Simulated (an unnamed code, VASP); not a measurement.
## C2Cl (graphene under Cl-CC-Cl chair, AC) in two plane-wave programs

One calculation is typed for both programs; each brings its own data sets. How far apart do they land? Of the first pair: The structure shown is the start of the unnamed-code relaxation below; VASP solves that cell, so the two are compared at the walk's first step.

Method: plane waves, with VASP 6.6.1 beside it; PBE with D3(BJ), in the unnamed code.

## (1) Starting point

The cell holds 6 atoms: 4 C and 2 Cl. Its edges and angles: a = 2.487 Å, b = 2.487 Å, c = 45.592 Å, α = 90.0°, β = 90.0°, γ = 120.0°. Vacuum lies along c.

## (2) the unnamed code: relaxation, PBE with D3(BJ)

The unnamed code runs on its default PAW (the set named soft_2) files.

The two programs are compared at the cell with which this relaxation starts, whose forces are those of its first step.

The input, input.yaml:

```yaml
crystal:
  lattice:
    - [2.4875, 0.0, 0.0]
    - [-1.24375, 2.1542381919, 0.0]
    - [0.0, 0.0, 45.591666668]
  atoms:
    - { symbol: C, position: [0.6666666667, 0.3333333333, 0.4200329007] }
    - { symbol: C, position: [0.3333333333, 0.6666666667, 0.4200329007] }
    - { symbol: Cl, position: [0.3333333333, 0.6666666667, 0.490769512] }
    - { symbol: C, position: [0.3333333333, 0.6666666667, 0.5298117346] }
    - { symbol: C, position: [0.0, 0.0, 0.5409248766] }
    - { symbol: Cl, position: [0.0, 0.0, 0.5799670993] }
  periodic: [true, true, false]
kpoints:
  mp_grid: { grid: [18, 18, 1] }
hamiltonian:
  xc: pbe
  dispersion: d3bj
scf:
  occupations: { method: fermi_dirac, width: 0.05 }
  convergence: { dr2_threshold: 1.0e-09 }
relax:
  f_tol: 0.004
  max_steps: 90
  cell: {}
output:
  write_potential: true
  write_density: true
  volumetric_format: npy
```

Launch:

```sh
$ dft run input.yaml --threads 4 --pin off --max-ram 12288MiB --backend cpu --events-out ev --progress --plain --runs-dir out
```

Numbers of over 12 decimals in the logs are rounded to 6 here.

What it wrote:

```text
Warning: relax.cell: scf.convergence.dr2_threshold = 1e-9 eV is looser than the 2.00667731056e-10 eV advised for a relaxation that steers and ends on the stress (1e-10 eV for each atom of the cell: 6, times the square of relax.cell.stress_2d_tol = 0.05 N/m over 17.3 Å (the atoms' height at the walk's start and 5 Å past either face), 2.892e-2 GPa, over a crystal's default 0.05). What an SCF threshold leaves in a stress goes as its square root, and in the free energy as the threshold itself, and one threshold admits the most on a small cell: [figures from the program's tests cut] Set scf.convergence.dr2_threshold to 2.00667731056e-10 eV or tighter. [rest of the remark cut]
Engine: dft, aarch64-unknown-linux-gnu
Pseudopotentials: kind: paw
Pseudopotential: C, paw, valence charge 4, recommended cutoff 420 eV (normal), C.paw
Pseudopotential: Cl, paw, valence charge 7, recommended cutoff 420 eV (normal), Cl.paw
Functional definition: PBE
  parameter kappa = 0.804
  parameter beta = 0.066725
  exchange = pbe_x(kappa = kappa, mu = beta*pi^2/3)
  correlation = pbe_c(beta = beta)
Crystal: 6 atoms, lattice volume = 244.311 Å³
Basis set: ecut = 420 eV, 4587 PW (Γ), exchange–correlation on 36×36×640 points (8 copies of the dense FFT grid, shifted against one another)
Bands: 21, of which v1, the nominal top of the filled ones, is band 15 counted from 1 (14 counted from 0)
Symmetry: 6 space group operations
Space group: P3m1 (ITA 156), of the structure as read, at distance tolerance 6.3e-5 Å
k-points: 37 of 324 (time reversal used)
Non-local potential: C, projectors of the file, l = 0: 2, l = 1: 2, l = 2: 1
Non-local potential: Cl, projectors of the file, l = 0: 2, l = 1: 2, l = 2: 2
PAW form: soft (Blöchl's): semilocal exchange-correlation on the pseudo side does not see the compensation charge
PAW one-centre angular grid: C, 110 points (default); XC on 64 Gauss nodes
PAW one-centre angular grid: Cl, 110 points (default); XC on 64 Gauss nodes
Initial density: superposition of atomic densities (neutral atoms: chi_scale 0, normalization atom), corrected by the library's trained network
Initial wavefunctions: pseudopotential atomic-orbital guess
Functional: x = pbe(κ = 0.804, μ = 0.219515), c = pbe(β = 0.066725)
SCF iter   1: F=—  HF=-3157.968083 eV  |F-HF|=—  |Δ(HF+E_count)|=         —  Δρ=7.62e-3  dr2=1.01e0  ethr=1.77e-3  ⟨swp⟩=16.0  Hψ=7961  notcnv=0  defer=8
preconditioner: auto → LDOS  [insulator: Δε(μ)=0.219 eV  Ē_g=13.701 eV  σ=0.050 eV  W_gap=0.67  n_scr=26 (ndim 8)  ℏωp=13.0 eV  f_vac=0.752  D(μ)=0.60/eV (n_scr^D=8)  ε∞_Penn≈1.9  β→1.0]
SCF iter   2: F=—  HF=-3157.979100 eV  |F-HF|=—  |Δ(HF+E_count)|=   1.10e-2  Δρ=8.26e-3  dr2=1.84e0  ethr=1.77e-3  ⟨swp⟩=4.5  Hψ=1901  notcnv=0  defer=43
SCF iter   3: F=—  HF=-3157.856044 eV  |F-HF|=—  |Δ(HF+E_count)|=   1.23e-1  Δρ=1.16e-3  dr2=1.44e-2  ethr=1.77e-3  ⟨swp⟩=3.3  Hψ=1571  notcnv=0  defer=40
SCF iter   4: F=—  HF=-3157.855810 eV  |F-HF|=—  |Δ(HF+E_count)|=   2.34e-4  Δρ=5.23e-4  dr2=6.81e-3  ethr=4.80e-5  ⟨swp⟩=4.1  Hψ=2140  notcnv=0  defer=41
SCF iter   5: F=—  HF=-3157.855522 eV  |F-HF|=—  |Δ(HF+E_count)|=   2.88e-4  Δρ=1.99e-4  dr2=1.15e-3  ethr=2.27e-5  ⟨swp⟩=2.4  Hψ=998  notcnv=0  defer=41
SCF iter   6: F=—  HF=-3157.855503 eV  |F-HF|=—  |Δ(HF+E_count)|=   1.81e-5  Δρ=5.61e-5  dr2=2.76e-5  ethr=3.85e-6  ⟨swp⟩=2.2  Hψ=1152  notcnv=0  defer=41
SCF iter   7: F=—  HF=-3157.855507 eV  |F-HF|=—  |Δ(HF+E_count)|=   3.36e-6  Δρ=2.21e-5  dr2=5.19e-6  ethr=9.19e-8  ⟨swp⟩=3.3  Hψ=1706  notcnv=0  defer=41
SCF iter   8: F=—  HF=-3157.855509 eV  |F-HF|=—  |Δ(HF+E_count)|=   2.35e-6  Δρ=7.39e-6  dr2=2.01e-7  ethr=1.73e-8  ⟨swp⟩=3.1  Hψ=1409  notcnv=0  defer=41
SCF iter   9: F=—  HF=-3157.855493 eV  |F-HF|=—  |Δ(HF+E_count)|=   1.62e-5  Δρ=2.25e-6  dr2=3.45e-8  ethr=6.70e-10  ⟨swp⟩=3.3  Hψ=1720  notcnv=0  defer=41
SCF iter  10: F=—  HF=-3157.855493 eV  |F-HF|=—  |Δ(HF+E_count)|=   3.17e-8  Δρ=7.56e-7  dr2=3.94e-9  ethr=1.15e-10  ⟨swp⟩=3.2  Hψ=1519  notcnv=0  defer=41
[...]
SCF 1 converged in 11 iterations: F = -3157.855493 eV  dr2 = 1.61e-10
  greatest PAW one-centre occupation: 0.926 electrons in one spin orbital (limit 2), on the Cl atom at site 2 (counted from 0), in its partial waves of l = 0
[...]
eigensolver tolerance schedule: the retry pair's looser diagonalisation over-reported the residual by 5757.47 of it (diagonalisation noise at an unbounded share of the residual, at the tolerance the schedule requests for it); recorded, not acted on — ethr = c·dr2/N_el stays at c = 1.0e-1
preconditioner: auto → LDOS  [metal: Δε(μ)=0.078 eV  Ē_g=13.036 eV  σ=0.050 eV  W_gap=0.34  n_scr=26 (ndim 8)  ℏωp=12.0 eV  f_vac=0.759  D(μ)=0.71/eV (n_scr^D=8)  β→1.0]
SCF iter   2: F=—  HF=-3159.173377 eV  |F-HF|=—  |Δ(HF+E_count)|=   3.99e-5  Δρ=4.33e-6  dr2=4.27e-8  ethr=2.42e-10  ⟨swp⟩=5.6  Hψ=3230  notcnv=0
SCF iter   3: F=—  HF=-3159.173377 eV  |F-HF|=—  |Δ(HF+E_count)|=   3.91e-7  Δρ=1.42e-6  dr2=4.30e-9  ethr=1.42e-10  ⟨swp⟩=2.8  Hψ=1401  notcnv=0
SCF iter   4: F=—  HF=-3159.173377 eV  |F-HF|=—  |Δ(HF+E_count)|=   3.71e-7  Δρ=8.89e-7  dr2=8.04e-9  ethr=1.43e-11  ⟨swp⟩=3.2  Hψ=1711  notcnv=0
iter 5 met the thresholds in force, and the SCF goes on: an eigenvalue changes by 5.03 meV, over its tolerance of 1.07 meV (output.eigenvalues, Limitations)
SCF iter   5: F=-3159.173377 eV  HF=-3159.173377 eV  |F-HF|=1.80e-8  |Δ(HF+E_count)|=   1.45e-8  Δρ=1.53e-7  dr2=1.20e-10  ethr=3.33e-12  ⟨swp⟩=15.6  Hψ=7958  notcnv=0
iter 6 met the thresholds in force, and the SCF goes on: an eigenvalue changes by 3.25 meV, over its tolerance of 1.03 meV (output.eigenvalues, Limitations)
SCF iter   6: F=-3159.173377 eV  HF=-3159.173377 eV  |F-HF|=9.30e-9  |Δ(HF+E_count)|=   8.62e-9  Δρ=6.70e-8  dr2=1.86e-11  ethr=1.00e-12  ⟨swp⟩=8.0  Hψ=5243  notcnv=0
Mixer restart at iter 6: flushing history
SCF iter   7: F=-3159.173377 eV  HF=-3159.173377 eV  |F-HF|=2.31e-9  |Δ(HF+E_count)|=   9.47e-9  Δρ=1.91e-7  dr2=2.35e-9  ethr=1.00e-12  ⟨swp⟩=2.0  Hψ=940  notcnv=0  κ⁻¹=1.0e0(r=1)
SCF iter   8: F=-3159.173377 eV  HF=-3159.173377 eV  |F-HF|=4.80e-10  |Δ(HF+E_count)|=  5.55e-11  Δρ=9.42e-8  dr2=3.94e-10  ethr=1.00e-12  ⟨swp⟩=8.5  Hψ=4979  notcnv=0
SCF 13 converged in 8 iterations: F = -3159.173377 eV  dr2 = 3.94e-10
relax step  13: F+E_penalty+E_count = -3159.17337708 eV  Δ(F+E_penalty+E_count) = -6.018e-4 eV  max|allowed force component| = 2.924e-4 eV/Å  Δτ_max = 0.0000 Å  P = +0.005 N/m  Ω = 285.048 Å³  fix = [c, alpha, beta]  reactions: c +0.000 N/m  stress off target by 4.69e-3 N/m on what of the cell is left free  SCF on the basis re-selected at this cell (its energy is not comparable with the rows above)  (8 SCF iters)
basis re-selected at this cell: Δ(F+E_penalty+E_count) = -6.018e-4 eV, ΔP = +0.005 N/m vs the last step (what re-selecting the basis moved, of the pressure what is left beyond the Pulay correction that the steps carried, after the strain that the cell walked since its last selection, with what the two solves' SCF thresholds leave and, on support functions, any second-order correction that the steps lacked; it is no m [...]
WARN: The output density's exchange-correlation potential varies sharply where the density is thin. Do not read a vacuum level from v_tot or v_xc, or from such a field of the output density. On a cell that repeats whose density bears no net charge and no dipole along the vacuum's axis use v_es (v_loc + v_h of the components); under efield.dipole_correction with no amplitude use v_es + v_field, which holds any externa [...]
SCF converged after 8 iterations
an eigenvalue changed by more than its tolerance at an iteration that met the thresholds in force, so the SCF went on 2 times, its first undamped step at iteration 6: the last check found none over its tolerance
Free energy (F): -3159.173377 eV
Harris-Foulkes:  -3159.173377 eV  (|F-HF|=4.80e-10)
Internal energy: -3159.167698 eV  (E = F + TS)
E sigma→0 (E₀):  -3159.170538 eV
Entropy (-TS):   -0.005679 eV (-0.946 meV/atom)
Fermi energy:    -3.443889 eV
--- Per-component energies (eV) ---
  E_band       = -386.442153
  E_kinetic    = 679.232093
  E_local      = -108669.286414  (includes V_loc(G=0)·N_el)
  E_nonlocal   = 162.392330
  E_hartree    = 53969.999007
  E_xc         = -405.197324
  E_vxc        = -480.896885  (∫ρ·V_xc dr)
  E_paw        = -1713.572330  (= ΣΔE_a)
  E_vpaw       = -17.882034  (= ΣTr[D̂ρ^β])
  E_aug_tail   = 0.000214  (compensation charges beyond the density's cutoff)
  E_ewald      = 52818.313016
  E_disp       = -1.048289  (pairwise vdW)
  E_smearing   = -0.005679  (= −TS)
  E_closure    = 0.000000  (closes the sum)
  Σ components = -3159.173377   (vs F -3159.173377, Δ=0.00e0)
--- Forces (eV/Å), atoms counted from 1 ---
  atom   1  C      0.00000000    -0.00000000     0.00023071
  atom   2  C     -0.00000000     0.00000000    -0.00029143
  atom   3  Cl    -0.00000000     0.00000000    -0.00000381
  atom   4  C      0.00000000    -0.00000000    -0.00014097
  atom   5  C     -0.00000000     0.00000000     0.00018813
  atom   6  Cl     0.00000000     0.00000000     0.00002331
  max |Σ_I F_I| component: 5.94e-6 eV/Å
--- 2D stress c σ (N/m, compression-positive) ---
        0.004693      -0.000000      -0.000000
       -0.000000       0.004693      -0.000000
       -0.000000      -0.000000       0.000000
  P = ½ c Tr σ = 0.0047 N/m
--- Band table (eV; the first three rows and the last of 37) ---
  k-point 0: bands = [... 11 lower, -4.3481, -4.3481, -3.3737, -3.2833, -3.2833, -1.2713, -0.6702, -0.1749, ... 2 higher]
  k-point 1: bands = [... 11 lower, -4.6738, -4.3971, -3.6208, -3.3541, -3.2728, -1.1809, -0.5835, -0.0823, ... 2 higher]
  k-point 2: bands = [... 11 lower, -5.4942, -4.5489, -4.4313, -3.5513, -3.0804, -0.9787, -0.3602, -0.0602, ... 2 higher]
  k-point 36: bands = [... 11 lower, -9.3254, -9.2651, -9.2227, -4.1544, -4.1378, -0.2375, 0.0575, 0.8750, ... 2 higher]
  the weakly bound empty levels are not read free of the cell's end (no_gap_told)
--- Relaxed structure (11 steps of the walk, 11 accepted, 2 SCFs on fresh bases) ---
  F+E_penalty+E_count = -3159.17337708 eV   max|allowed force component| = 2.924e-4 eV/Å   (the final SCF, on the basis selected at the relaxed cell)
  cell:  # Å, volume = 285.0477 Å³
    - [2.686895, 7.37910152595526e-18, 0]
    - [-1.343448, 2.326919, 0]
    - [0, 0, 45.591666668]
  atoms:
    - { symbol: C, position: [0.666667, 0.333333, 0.421023] }
    - { symbol: C, position: [0.333333, 0.666667, 0.421026] }
    - { symbol: Cl, position: [0.333333, 0.666667, 0.491071] }
    - { symbol: C, position: [0.333333, 0.666667, 0.529475] }
    - { symbol: C, position: [-1.3797740520191918e-17, -2.1587669922548882e-17, 0.540206] }
    - { symbol: Cl, position: [-1.4837376029123207e-17, -2.1587669922548885e-17, 0.578738] }
```

Wall time 73 s (4 threads of Arm Neoverse V1, shared host); peak memory 0.64 GiB.

The column dr2 measures how far the density is from self-consistency, as an energy; F and HF (Harris–Foulkes) agree once it is small.

## (3) VASP: single point, PBE with D3(BJ), start cell, pair 1

The same cell, functional, mesh and smearing now go to VASP, with its own data sets.

Lines of VASP's logs that name or quote its potential files are left out.

The input, INCAR:

```
SYSTEM = C2Cl
PREC = Accurate
ENCUT = 520
EDIFF = 1E-06
NELM = 120
ISMEAR = -1
SIGMA = 0.05
LREAL = .FALSE.
ALGO = Normal
GGA = PE
IVDW = 12
NBANDS = 21
LORBIT = 11
LWAVE = .FALSE.
LCHARG = .FALSE.
ISIF = 2
LDIPOL = .TRUE.
IDIPOL = 3
DIPOL = 0.5 0.5 0.497
LVHAR = .TRUE.
LASPH = .TRUE.
GGA_COMPAT = .FALSE.
NELMDL = -8
KPAR = 2
```

The input, POSCAR:

```
C2Cl
1.0
    2.4875000000      0.0000000000      0.0000000000
   -1.2437500000      2.1542380000      0.0000000000
    0.0000000000      0.0000000000     45.5916670000
C Cl
4 2
Direct
    0.6666665893      0.3333331786      0.4200328977
    0.3333334107      0.6666668214      0.4200328977
    0.3333334107      0.6666668214      0.5298117307
    0.0000000000      0.0000000000      0.5409248800
    0.3333334107      0.6666668214      0.4907695084
    0.0000000000      0.0000000000      0.5799671023
```

The input, KPOINTS:

```
Automatic mesh
0
Gamma
18 18 1
0 0 0
```

Potentials, in the order of the species: C and Cl (PBE family, release 64).

Launch:

```sh
$ mpirun -np 2 vasp_std
```

What it wrote:

```text
[banner, memory and clock lines left out]
running    2 mpi-ranks, on    1 nodes
 distrk:  each k-point on    1 cores,    2 groups
 distr:  one band on    1 cores,    1 groups

 POSCAR found type information on POSCAR C Cl
 POSCAR found :  2 types and       6 ions
 LDA part: xc-table for (Slater+PW92), standard interpolation
 POSCAR, INCAR and KPOINTS ok, starting setup
 FFT: planning ... GRIDC
 FFT: planning ... GRID_SOFT
 FFT: planning ... GRID
 WAVECAR not read
 entering main loop
       N       E                     dE             d eps       ncg     rms          rms(c)
DAV:   1     0.300882268765E+03    0.30088E+03   -0.11727E+04  1634   0.110E+03
DAV:   2     0.133562227777E+01   -0.29955E+03   -0.27185E+03  2445   0.238E+02
DAV:   3    -0.365997183229E+02   -0.37935E+02   -0.37527E+02  2026   0.104E+02
DAV:   4    -0.375582640880E+02   -0.95855E+00   -0.93939E+00  2114   0.193E+01
DAV:   5    -0.375893550865E+02   -0.31091E-01   -0.31002E-01  2319   0.313E+00
DAV:   6    -0.375899118250E+02   -0.55674E-03   -0.55621E-03  2266   0.397E-01
DAV:   7    -0.375899272716E+02   -0.15447E-04   -0.15434E-04  2334   0.529E-02
DAV:   8    -0.375899277050E+02   -0.43343E-06   -0.43313E-06  2057   0.718E-03    0.264E+01
DAV:   9    -0.437233849555E+02   -0.61335E+01   -0.41211E+01  2147   0.307E+01    0.353E+01
DAV:  10    -0.438205212137E+02   -0.97136E-01   -0.29624E+00  1899   0.695E+00    0.381E+01
DAV:  11    -0.532647505511E+02   -0.94442E+01   -0.61459E+01  2239   0.129E+01    0.157E+01
DAV:  12    -0.649815555689E+02   -0.11717E+02   -0.18785E+03  2147   0.768E+01    0.250E+01
DAV:  13    -0.490704366946E+02    0.15911E+02   -0.10024E+02  2079   0.338E+01    0.188E+01
DAV:  14    -0.124100488322E+03   -0.75030E+02   -0.22978E+02  2404   0.244E+01    0.228E+01
[...]
DAV: 103    -0.345160363550E+02   -0.80302E-05   -0.97308E-06  1772   0.196E-02    0.609E-02
DAV: 104    -0.345160394539E+02   -0.30989E-05   -0.55074E-06  2010   0.128E-02    0.432E-02
DAV: 105    -0.345160436844E+02   -0.42305E-05   -0.28573E-07  1355   0.308E-03    0.407E-02
DAV: 106    -0.345160453750E+02   -0.16906E-05   -0.39529E-07  1227   0.461E-03    0.348E-02
DAV: 107    -0.345160479489E+02   -0.25739E-05   -0.80488E-07  1399   0.513E-03    0.242E-02
DAV: 108    -0.345160499098E+02   -0.19609E-05   -0.32464E-07  1192   0.372E-03    0.173E-02
DAV: 109    -0.345160544498E+02   -0.45400E-05   -0.19354E-06  1473   0.836E-03    0.503E-03
DAV: 110    -0.345160552244E+02   -0.77454E-06   -0.37471E-07  1182   0.375E-03
   1 F= -.35714440E+02 E0= -.35709706E+02  d E =-.946822E-02
```

[end of part 1 of 2]

[Lines on the potential files, build, host, timing and source positions are cut from VASP's logs without a mark.]

[Logs are printed without paths, hosts, clocks, repeated set-up lines and the standing remarks that a program may print on its own settings, such as how far it seeks lower states.]

[Hosts, paths, dates, database ids (printed as entryN), source tags and the programs' standing remarks are cut or masked in the printed files.]

[VASP runs that did not converge can be left out without a line of their own.]
